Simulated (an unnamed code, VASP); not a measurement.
# Cross-check of AlBiTe3 between VASP and the unnamed code

One calculation is typed for both programs; each brings its own data sets. How far apart do they land? The cell is generated by rule, not measured, and may not be a known phase. The cell is taken from a series of runs on this material, whose earlier steps may have relaxed, scaled, displaced or heated it; both programs get it as it stands.

Program: the unnamed code. Level of theory: plane waves, with VASP 6.6.1 beside it; LDA. Results are calculated unless marked as measured.

The structure was built from a prototype and need not be the compound's stable phase.

## 1. The starting structure

It takes space group Pm-3m (No. 221, cubic). The conventional cell has a = 5.216 Å, b = 5.216 Å, c = 5.216 Å, α = 90.00°, β = 90.00°, γ = 90.00°. Nearest to Bi lie 12 Te at 3.69 Å. Al has 6 Te at 2.61 Å nearest. Te has 2 Al at 2.61 Å and 4 Bi at 3.69 Å nearest. Farther neighbours and most contacts between anions are not listed.

## 2. VASP: zone-centre phonons, LDA

Second derivatives magnify differences that forces hide, and they need a tight electronic threshold.

Lines of VASP's logs that name or quote its potential files are left out.

Contents of INCAR:

```
SYSTEM = AlBiTe3
PREC = Accurate
ENCUT = 500
EDIFF = 1E-08
NELM = 120
ISMEAR = 0
SIGMA = 0.27211
LREAL = .FALSE.
ALGO = Normal
GGA = PW92
NBANDS = 24
LORBIT = 11
LWAVE = .FALSE.
LCHARG = .FALSE.
ISIF = 2
IBRION = 8
LASPH = .TRUE.
GGA_COMPAT = .FALSE.
KPAR = 2
```

Contents of POSCAR:

```
AlBiTe3
1.0
    5.2163462700      0.0000000000      0.0000000000
    0.0000000000      5.2163462700      0.0000000000
    0.0000000000      0.0000000000      5.2163462700
Bi Al Te
1 1 3
Direct
    0.0000000000      0.0000000000      0.0000000000
    0.5000000000      0.5000000000      0.5000000000
    0.5000000000      0.5000000000      0.0000000000
    0.5000000000      0.0000000000      0.5000000000
    0.0000000000      0.5000000000      0.5000000000
```

Contents of KPOINTS:

```
Automatic mesh
0
Gamma
6 6 6
0 0 0
```

The projector-augmented-wave data sets are Bi_d, Al and Te (LDA family, release 64).

Started as:

```bash
> mpirun -np 2 vasp_std
```

What it wrote:

```text
[banner, memory and clock lines left out]
running    2 mpi-ranks, on    1 nodes
 distrk:  each k-point on    1 cores,    2 groups
 distr:  one band on    1 cores,    1 groups

 POSCAR found type information on POSCAR BiAlTe
 POSCAR found :  3 types and       5 ions
|                                                                             |
|               ----> ADVICE to this user running VASP <----                  |
|                                                                             |
|     You enforced a specific xc type in the INCAR file but a different       |
|     [... a line on the potential file left out ...]
|     I HOPE YOU KNOW WHAT YOU ARE DOING!                                     |
|                                                                             |

 LDA part: xc-table for (Slater(with rela. corr.)+PW92), standard interpolation
 POSCAR, INCAR and KPOINTS ok, starting setup
 FFT: planning ... GRIDC
 FFT: planning ... GRID_SOFT
 FFT: planning ... GRID
 WAVECAR not read
 entering main loop
       N       E                     dE             d eps       ncg     rms          rms(c)
DAV:   1     0.253231177971E+03    0.25323E+03   -0.14903E+04   960   0.130E+03
DAV:   2     0.346772081164E+01   -0.24976E+03   -0.24316E+03  1056   0.308E+02
DAV:   3    -0.191656948542E+02   -0.22633E+02   -0.22210E+02  1256   0.981E+01
DAV:   4    -0.198885600746E+02   -0.72287E+00   -0.72087E+00  1144   0.194E+01
DAV:   5    -0.199152866268E+02   -0.26727E-01   -0.26724E-01  1416   0.360E+00    0.939E+00
DAV:   6    -0.193952246523E+02    0.52006E+00   -0.20309E+00  1112   0.605E+00    0.527E+00
DAV:   7    -0.193690066386E+02    0.26218E-01   -0.15776E-01  1040   0.228E+00    0.302E+00
DAV:   8    -0.193622798139E+02    0.67268E-02   -0.32832E-02  1184   0.102E+00    0.341E-01
DAV:   9    -0.193616842211E+02    0.59559E-03   -0.31727E-03  1168   0.344E-01    0.302E-01
DAV:  10    -0.193616220945E+02    0.62127E-04   -0.44848E-04  1112   0.997E-02    0.101E-01
DAV:  11    -0.193615743772E+02    0.47717E-04   -0.12611E-04  1176   0.713E-02    0.257E-02
DAV:  12    -0.193615753737E+02   -0.99652E-06   -0.14230E-05  1152   0.185E-02    0.142E-02
DAV:  13    -0.193615753816E+02   -0.78207E-08   -0.72388E-07  1304   0.638E-03    0.412E-03
DAV:  14    -0.193615753788E+02    0.27517E-08   -0.46701E-08   992   0.206E-03
   1 F= -.19361575E+02 E0= -.19286010E+02  d E =-.151130E+00
 Linear response reoptimize wavefunctions to high precision
DAV:   1    -0.193615753787E+02    0.10550E-09   -0.30252E-09   768   0.542E-04
DAV:   2    -0.193615753787E+02    0.33197E-10   -0.51197E-10   648   0.159E-04
 Linear response DOF=           4
 Linear response progress:
  Degree of freedom:   1/  4
       N       E                     dE             d eps       ncg     rms          rms(c)
RMM:   1    -0.338382743808E+00   -0.33838E+00    0.14628E-01  2460   0.790E+00
RMM:   2    -0.345679488160E+00   -0.72967E-02   -0.18678E-02  3012   0.738E-01    0.364E-02
RMM:   3    -0.345518918928E+00    0.16057E-03   -0.99362E-04  3377   0.192E-01    0.278E-02
RMM:   4    -0.345240116232E+00    0.27880E-03   -0.82695E-05  3436   0.591E-02    0.527E-03
RMM:   5    -0.345213532061E+00    0.26584E-04   -0.13760E-05  3589   0.218E-02    0.211E-03
RMM:   6    -0.345225221408E+00   -0.11689E-04   -0.23895E-06  3622   0.882E-03    0.746E-04
RMM:   7    -0.345238264492E+00   -0.13043E-04   -0.58893E-07  3698   0.374E-03    0.203E-04
RMM:   8    -0.345239230255E+00   -0.96576E-06   -0.11110E-07  3667   0.187E-03    0.816E-05
RMM:   9    -0.345239334745E+00   -0.10449E-06   -0.17287E-07  3767   0.895E-04    0.386E-05
RMM:  10    -0.345239981530E+00   -0.64678E-06   -0.69643E-08  3643   0.447E-04    0.143E-05
RMM:  11    -0.345239714424E+00    0.26711E-06   -0.41206E-08  3815   0.226E-04    0.634E-06
RMM:  12    -0.345239803851E+00   -0.89427E-07   -0.89446E-09  3745   0.117E-04    0.407E-06
RMM:  13    -0.345239894145E+00   -0.90293E-07   -0.18726E-08  3564   0.664E-05    0.114E-06
RMM:  14    -0.345239884313E+00    0.98314E-08   -0.90990E-09  3552   0.383E-05    0.164E-06
 first order change of Fermi-energy  -0.22991E-04
 force on displaced ion       1 direction 1 :   1.800   0.000  -0.000
 Linear response progress:
  Degree of freedom:   2/  4
       N       E                     dE             d eps       ncg     rms          rms(c)
RMM:   1    -0.973955475833E-02   -0.97396E-02    0.24585E-02  3959   0.463E-01
RMM:   2    -0.902711514145E-02    0.71244E-03   -0.94090E-04  3455   0.124E-01    0.140E-01
RMM:   3    -0.899625529513E-02    0.30860E-04   -0.26187E-04  3130   0.554E-02    0.794E-02
RMM:   4    -0.906598780406E-02   -0.69733E-04   -0.10791E-04  3168   0.316E-02    0.120E-02
RMM:   5    -0.905680804199E-02    0.91798E-05   -0.76276E-06  3409   0.135E-02    0.304E-03
RMM:   6    -0.905783886742E-02   -0.10308E-05   -0.59878E-07  3526   0.436E-03    0.157E-03
RMM:   7    -0.905737771543E-02    0.46115E-06   -0.99898E-08  3524   0.164E-03    0.289E-04
RMM:   8    -0.905794148299E-02   -0.56377E-06   -0.51433E-08  3432   0.529E-04    0.128E-04
RMM:   9    -0.905796267770E-02   -0.21195E-07   -0.18822E-08  3810   0.181E-04    0.286E-05
RMM:  10    -0.905794258226E-02    0.20095E-07   -0.12969E-08  3815   0.668E-05    0.113E-05
RMM:  11    -0.905796515666E-02   -0.22574E-07   -0.60325E-10  3861   0.246E-05    0.103E-05
RMM:  12    -0.905796340771E-02    0.17490E-08    0.24452E-09  3738   0.906E-06    0.129E-06
 first order change of Fermi-energy   0.12023E-05
 force on displaced ion       2 direction 1 :  -7.010   0.000  -0.000
 Linear response progress:
  Degree of freedom:   3/  4
       N       E                     dE             d eps       ncg     rms          rms(c)
RMM:   1    -0.546942661238E-01   -0.54694E-01    0.34843E-02  6568   0.762E-01
RMM:   2    -0.531871850698E-01    0.15071E-02   -0.26250E-03  5553   0.220E-01    0.352E-02
RMM:   3    -0.532815996332E-01   -0.94415E-04   -0.24260E-04  5671   0.829E-02    0.199E-02
RMM:   4    -0.533315814534E-01   -0.49982E-04   -0.39374E-05  5785   0.322E-02    0.972E-03
RMM:   5    -0.533666156607E-01   -0.35034E-04   -0.44658E-06  5662   0.123E-02    0.355E-03
RMM:   6    -0.533696783077E-01   -0.30626E-05   -0.26096E-07  6013   0.317E-03    0.132E-03
RMM:   7    -0.533677302969E-01    0.19480E-05   -0.62613E-08  5926   0.101E-03    0.399E-04
RMM:   8    -0.533668774646E-01    0.85283E-06   -0.17294E-07  6232   0.356E-04    0.979E-05
RMM:   9    -0.533667208576E-01    0.15661E-06   -0.34584E-08  6285   0.131E-04    0.310E-05
RMM:  10    -0.533666943152E-01    0.26542E-07    0.23868E-07  6140   0.456E-05    0.937E-06
RMM:  11    -0.533667087946E-01   -0.14479E-07    0.77110E-08  6373   0.170E-05    0.312E-06
RMM:  12    -0.533667126397E-01   -0.38451E-08   -0.81736E-09  5650   0.810E-06    0.705E-07
 first order change of Fermi-energy   0.21162E-05
 force on displaced ion       3 direction 1 :   1.232   0.000   0.000
 Linear response progress:
  Degree of freedom:   4/  4
       N       E                     dE             d eps       ncg     rms          rms(c)
RMM:   1    -0.562986904499E-01   -0.56299E-01    0.81104E-02  4058   0.790E-01
RMM:   2    -0.541486329000E-01    0.21501E-02   -0.39803E-03  3481   0.234E-01    0.137E-01
RMM:   3    -0.541147537909E-01    0.33879E-04   -0.49183E-04  3465   0.856E-02    0.983E-02
RMM:   4    -0.542230982898E-01   -0.10834E-03   -0.14454E-04  3550   0.440E-02    0.964E-03
RMM:   5    -0.542072094475E-01    0.15889E-04   -0.99800E-06  3579   0.166E-02    0.473E-03
RMM:   6    -0.541989298186E-01    0.82796E-05   -0.12182E-06  3532   0.505E-03    0.134E-03
RMM:   7    -0.542008054902E-01   -0.18757E-05   -0.11556E-07  3658   0.157E-03    0.522E-04
RMM:   8    -0.542004030596E-01    0.40243E-06   -0.18223E-07  3589   0.522E-04    0.118E-04
RMM:   9    -0.542003669750E-01    0.36085E-07    0.73164E-08  3807   0.201E-04    0.339E-05
RMM:  10    -0.542003998935E-01   -0.32919E-07    0.15835E-07  3794   0.750E-05    0.166E-05
RMM:  11    -0.542004075242E-01   -0.76306E-08   -0.22909E-08  3987   0.271E-05    0.458E-06
 first order change of Fermi-energy  -0.27232E-04
 force on displaced ion       3 direction 3 :  -0.000   0.000 -12.166
 Linear response finished
```

Hardware: 2 MPI ranks of AMD EPYC 9R45 (Zen 5), shared host.

From OUTCAR (step 2):

```text
ion  position               nearest neighbor table
   1  0.000  0.000  0.000-   3 3.69   4 3.69   5 3.69   4 3.69   5 3.69   3 3.69   5 3.69   5 3.69
                             3 3.69   4 3.69   4 3.69   3 3.69
   2  0.500  0.500  0.500-   3 2.61   4 2.61   5 2.61   3 2.61   4 2.61   5 2.61
   3  0.500  0.500  0.000-   2 2.61   2 2.61   1 3.69   1 3.69   1 3.69   1 3.69
   4  0.500  0.000  0.500-   2 2.61   2 2.61   1 3.69   1 3.69   1 3.69   1 3.69
   5  0.000  0.500  0.500-   2 2.61   2 2.61   1 3.69   1 3.69   1 3.69   1 3.69

  LATTYP: Found a simple cubic cell.
 ALAT       =     5.2163462700

 Subroutine GETGRP returns: Found 48 space group operations
 (whereof 48 operations were pure point group operations)

The static configuration has the point symmetry O_h .

 Found     20 irreducible k-points:

   k-points           NKPTS =     20   k-points in BZ     NKDIM =     20   number of bands    NBANDS=     24

   dimension x,y,z NGX =    40 NGY =   40 NGZ =   40
   dimension x,y,z NGXF=    80 NGYF=   80 NGZF=   80

   ENCUT  =  500.0 eV  36.75 Ry    6.06 a.u.   9.51  9.51  9.51*2*pi/ulx,y,z

   NELECT =      36.0000    total number of electrons

 k-points in reciprocal lattice and weights: Automatic mesh
   0.00000000  0.00000000  0.00000000       0.005
   0.16666667  0.00000000  0.00000000       0.028
   0.33333333  0.00000000  0.00000000       0.028
   0.50000000  0.00000000  0.00000000       0.014
   0.16666667  0.16666667  0.00000000       0.056
   0.33333333  0.16666667  0.00000000       0.111
   0.50000000  0.16666667  0.00000000       0.056
   0.33333333  0.33333333  0.00000000       0.056
   0.50000000  0.33333333  0.00000000       0.056
[...]
0.50000000  0.50000000  0.33333333       0.028
   0.50000000  0.50000000  0.50000000       0.005

 average (electrostatic) potential at core
       1-104.6272       2 -72.3301       3 -88.4238       4 -88.4238       5 -88.4238

  Total        0.0462609      0.0462609      0.0462609      0.0000000      0.0000000     -0.0000000
  in kB        0.5221858      0.5221858      0.5221858      0.0000000      0.0000000     -0.0000000
  external PRESSURE =       0.5221858 kB  Pullay stress =       0.0000000 kB

  energy-cutoff  :      500.00
  volume of cell :      141.94
      direct lattice vectors                 reciprocal lattice vectors
     5.216346270  0.000000000  0.000000000     0.191705065  0.000000000  0.000000000
     0.000000000  5.216346270  0.000000000     0.000000000  0.191705065  0.000000000
     0.000000000  0.000000000  5.216346270     0.000000000  0.000000000  0.191705065

 POSITION                                       TOTAL-FORCE (eV/Angst)
 -----------------------------------------------------------------------------------
      0.00000      0.00000      0.00000         0.000000      0.000000      0.000000
      2.60817      2.60817      2.60817         0.000000      0.000000      0.000000
      2.60817      2.60817      0.00000         0.000000      0.000000      0.000000
      2.60817      0.00000      2.60817         0.000000      0.000000      0.000000
      0.00000      2.60817      2.60817         0.000000      0.000000      0.000000
 -----------------------------------------------------------------------------------
    total drift:                               -0.000000     -0.000000     -0.000000

 Eigenvectors and eigenvalues of the dynamical matrix
 ----------------------------------------------------

   1 f  =    9.332345 THz    58.636854 2PiTHz  311.293527 cm-1    38.595461 meV
             X         Y         Z           dx          dy          dz
      0.000000  0.000000  0.000000    -0.000000    0.000000    0.000295
      2.608173  2.608173  2.608173    -0.000000    0.000000   -0.853330
      2.608173  2.608173  0.000000    -0.000000    0.000000    0.514160
      2.608173  0.000000  2.608173    -0.000000   -0.000000   -0.061099
      0.000000  2.608173  2.608173     0.000000    0.000000   -0.061099

   2 f  =    9.332345 THz    58.636854 2PiTHz  311.293527 cm-1    38.595461 meV
             X         Y         Z           dx          dy          dz
      0.000000  0.000000  0.000000     0.000046   -0.000292   -0.000000
      2.608173  2.608173  2.608173    -0.133037    0.842896    0.000000
      2.608173  2.608173  0.000000    -0.009526    0.060352   -0.000000
      2.608173  0.000000  2.608173    -0.009526   -0.507873    0.000000
      0.000000  2.608173  2.608173     0.080159    0.060352    0.000000

   3 f  =    9.332345 THz    58.636854 2PiTHz  311.293527 cm-1    38.595461 meV
             X         Y         Z           dx          dy          dz
      0.000000  0.000000  0.000000    -0.000292   -0.000046   -0.000000
      2.608173  2.608173  2.608173     0.842896    0.133037    0.000000
      2.608173  2.608173  0.000000     0.060352    0.009526   -0.000000
      2.608173  0.000000  2.608173     0.060352   -0.080159   -0.000000
      0.000000  2.608173  2.608173    -0.507873    0.009526    0.000000

   4 f  =    0.728877 THz     4.579667 2PiTHz   24.312708 cm-1     3.014390 meV
             X         Y         Z           dx          dy          dz
      0.000000  0.000000  0.000000     0.078232   -0.382361    0.000038
      2.608173  2.608173  2.608173    -0.094314    0.460964   -0.000045
      2.608173  2.608173  0.000000     0.043454   -0.212382   -0.000070
      2.608173  0.000000  2.608173     0.043454    0.714786    0.000021
      0.000000  2.608173  2.608173    -0.146247   -0.212382    0.000021

   5 f  =    0.728877 THz     4.579667 2PiTHz   24.312708 cm-1     3.014390 meV
             X         Y         Z           dx          dy          dz
      0.000000  0.000000  0.000000     0.380115    0.077768   -0.042248
      2.608173  2.608173  2.608173    -0.458256   -0.093755    0.050933
      2.608173  2.608173  0.000000     0.211135    0.043196    0.078979
      2.608173  0.000000  2.608173     0.211135   -0.145380   -0.023467
      0.000000  2.608173  2.608173    -0.710587    0.043196   -0.023467

   6 f  =    0.728877 THz     4.579667 2PiTHz   24.312708 cm-1     3.014390 meV
             X         Y         Z           dx          dy          dz
      0.000000  0.000000  0.000000     0.041383    0.008505    0.387989
      2.608173  2.608173  2.608173    -0.049891   -0.010254   -0.467749
      2.608173  2.608173  0.000000     0.022986    0.004724   -0.725307
      2.608173  0.000000  2.608173     0.022986   -0.015900    0.215508
      0.000000  2.608173  2.608173    -0.077362    0.004724    0.215508

   7 f/i=    0.003790 THz     0.023813 2PiTHz    0.126417 cm-1     0.015674 meV
             X         Y         Z           dx          dy          dz
      0.000000  0.000000  0.000000     0.003195   -0.002328   -0.582755
      2.608173  2.608173  2.608173     0.001129   -0.000823   -0.205949
      2.608173  2.608173  0.000000     0.002499   -0.001821   -0.449811
      2.608173  0.000000  2.608173     0.002499   -0.001797   -0.455854
      0.000000  2.608173  2.608173     0.002466   -0.001821   -0.455854

   8 f/i=    0.003790 THz     0.023813 2PiTHz    0.126417 cm-1     0.015674 meV
             X         Y         Z           dx          dy          dz
      0.000000  0.000000  0.000000    -0.431389    0.391799   -0.003930
      2.608173  2.608173  2.608173    -0.152455    0.138464   -0.001389
      2.608173  2.608173  0.000000    -0.337450    0.306481   -0.003033
      2.608173  0.000000  2.608173    -0.337450    0.302418   -0.003074
      0.000000  2.608173  2.608173    -0.332976    0.306481   -0.003074

   9 f/i=    0.003790 THz     0.023813 2PiTHz    0.126417 cm-1     0.015674 meV
             X         Y         Z           dx          dy          dz
      0.000000  0.000000  0.000000    -0.391806   -0.431401   -0.000425
      2.608173  2.608173  2.608173    -0.138466   -0.152459   -0.000150
      2.608173  2.608173  0.000000    -0.306486   -0.337459   -0.000328
      2.608173  0.000000  2.608173    -0.306486   -0.332985   -0.000332
      0.000000  2.608173  2.608173    -0.302423   -0.337459   -0.000332

  10 f/i=    1.828411 THz    11.488248 2PiTHz   60.989240 cm-1     7.561699 meV
             X         Y         Z           dx          dy          dz
      0.000000  0.000000  0.000000    -0.000000    0.000000   -0.000000
      2.608173  2.608173  2.608173    -0.000000   -0.000000    0.000000
      2.608173  2.608173  0.000000     0.008822   -0.706393    0.000000
      2.608173  0.000000  2.608173    -0.008822   -0.000000    0.030504
      0.000000  2.608173  2.608173    -0.000000    0.706393   -0.030504

  11 f/i=    1.828411 THz    11.488248 2PiTHz   60.989240 cm-1     7.561699 meV
             X         Y         Z           dx          dy          dz
      0.000000  0.000000  0.000000     0.000000   -0.000000   -0.000000
      2.608173  2.608173  2.608173    -0.000000   -0.000000   -0.000000
      2.608173  2.608173  0.000000     0.002643   -0.030473   -0.000000
      2.608173  0.000000  2.608173    -0.002643   -0.000000   -0.706445
      0.000000  2.608173  2.608173    -0.000000    0.030473    0.706445

  12 f/i=    1.828411 THz    11.488248 2PiTHz   60.989240 cm-1     7.561699 meV
             X         Y         Z           dx          dy          dz
      0.000000  0.000000  0.000000    -0.000000    0.000000   -0.000000
      2.608173  2.608173  2.608173    -0.000000    0.000000   -0.000000
      2.608173  2.608173  0.000000     0.707047    0.008927   -0.000000
      2.608173  0.000000  2.608173    -0.707047   -0.000000    0.002260
      0.000000  2.608173  2.608173    -0.000000   -0.008927   -0.002260

  13 f/i=    2.074426 THz    13.034005 2PiTHz   69.195411 cm-1     8.579134 meV
             X         Y         Z           dx          dy          dz
      0.000000  0.000000  0.000000    -0.000000   -0.000000    0.712784
      2.608173  2.608173  2.608173    -0.000000    0.000000    0.089595
      2.608173  2.608173  0.000000     0.000000    0.000000    0.031502
      2.608173  0.000000  2.608173     0.000000   -0.000000   -0.491386
      0.000000  2.608173  2.608173    -0.000000    0.000000   -0.491386

  14 f/i=    2.074426 THz    13.034005 2PiTHz   69.195411 cm-1     8.579134 meV
             X         Y         Z           dx          dy          dz
      0.000000  0.000000  0.000000     0.694202   -0.161694    0.000000
      2.608173  2.608173  2.608173     0.087259   -0.020325    0.000000
      2.608173  2.608173  0.000000    -0.478575    0.111470    0.000000
      2.608173  0.000000  2.608173    -0.478575   -0.007146   -0.000000
      0.000000  2.608173  2.608173     0.030681    0.111470   -0.000000

  15 f/i=    2.074426 THz    13.034005 2PiTHz   69.195411 cm-1     8.579134 meV
             X         Y         Z           dx          dy          dz
      0.000000  0.000000  0.000000     0.161694    0.694202    0.000000
      2.608173  2.608173  2.608173     0.020325    0.087259    0.000000
      2.608173  2.608173  0.000000    -0.111470   -0.478575   -0.000000
      2.608173  0.000000  2.608173    -0.111470    0.030681   -0.000000
      0.000000  2.608173  2.608173     0.007146   -0.478575   -0.000000

 ELASTIC MODULI CONTR FROM IONIC RELAXATION (kBar)
 Direction    XX          YY          ZZ          XY          YZ          ZX
 --------------------------------------------------------------------------------
 XX           0.0000      0.0000      0.0000      0.0000      0.0000      0.0000
 YY           0.0000      0.0000      0.0000      0.0000      0.0000      0.0000
 ZZ           0.0000      0.0000      0.0000      0.0000      0.0000      0.0000
 XY           0.0000      0.0000      0.0000      0.0000      0.0000      0.0000
 YZ           0.0000      0.0000      0.0000      0.0000      0.0000      0.0000
 ZX           0.0000      0.0000      0.0000      0.0000      0.0000      0.0000
 --------------------------------------------------------------------------------
```

[end of part 1 of 2]

[Lines on the potential files, build, host, timing and source positions are cut from VASP's logs without a mark.]

[Logs are printed without paths, hosts, clocks, repeated set-up lines and the standing remarks that a program may print on its own settings, such as how far it seeks lower states.]

[Hosts, paths, dates, database ids (printed as entryN), source tags and the programs' standing remarks are cut or masked in the printed files.]

[VASP runs that did not converge can be left out without a line of their own.]
